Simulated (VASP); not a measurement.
Crystal: Hf2NbI.

```xyz
4
Lattice="3.3969 0.0000 0.0000 0.0000 3.3969 0.0000 0.0000 0.0000 8.0887" Properties=species:S:1:pos:R:3 pbc="T T T"
Hf    0.0000    0.0000    6.0535
Hf    0.0000    0.0000    2.0352
Nb    1.6985    1.6985    4.0443
I     1.6985    1.6985    0.0000
```

The cell was built by a generator and needn't be a form met in nature.

The cell isn't the ideal one: species swapped into the MnAl2Cu type (P4/mmm, No. 123).

| Item | Value |
| --- | --- |
| Program | VASP 6.6.1 |
| Task | relaxation of cell and atoms |
| Functional | PBE |
| Potentials or basis | VASP PAW PBE potentials, release 64 (Hf_pv, Nb_sv, I) |
| Cutoff | 600 eV |
| k mesh | 6 × 6 × 2 |
| Occupations | gaussian, width 0.1 eV |
| Spin | no spin polarisation |

At the start: pressure -5.1 GPa; volume 23.33 Å³/atom.

**Question.** Where does the relaxation end?

**Answer.** Over 12 steps the energy falls by 228.7 meV/atom and the volume is 23.76 Å³/atom (+1.8 %); space group P4/mmm (No. 123, to 0.05 Å).

Step by step:
```tsv
step	energy change (eV)	largest force (eV/Å)	pressure (GPa)	volume (Å³)
1	0.0000	1.6436	-5.10	93.34
2	-0.1837	1.1136	7.44	83.65
3	-0.2182	1.2825	3.37	86.23
4	-0.4881	1.1323	2.94	87.20
5	-0.7858	0.9828	6.62	90.07
6	-0.8124	0.0105	4.63	89.10
7	-0.8214	0.1611	5.15	89.37
8	-0.7340	0.5716	-6.37	103.41
9	-0.9103	0.2044	-0.44	94.96
10	-0.9104	0.1973	-0.32	94.81
11	-0.9145	0.0406	-0.17	94.99
12	-0.9146	0.0089	-0.13	95.03
```

Final structure:
```
Hf Nb I
1.0
     3.50479    0.00000    0.00000
     0.00000    3.50479    0.00000
     0.00000    0.00000    7.73623
Hf Nb I
2 1 1
Direct
  0.00000 0.00000 0.69673
  0.00000 0.00000 0.30327
  0.50000 0.50000 0.50000
  0.50000 0.50000 0.00000
```

Caveat: the k mesh is coarse (spacing up to 0.39 Å⁻¹), so the values aren't converged.

Timing: the PBE cell relaxation behind this (4 atoms in its input) took 19 min of wall time on one MPI rank of Intel Xeon Platinum 8259CL (Skylake/Cascade Lake). Command: `mpirun -np 1 vasp_std > vasp.out`. The host was shared with other jobs, which can slow a run.
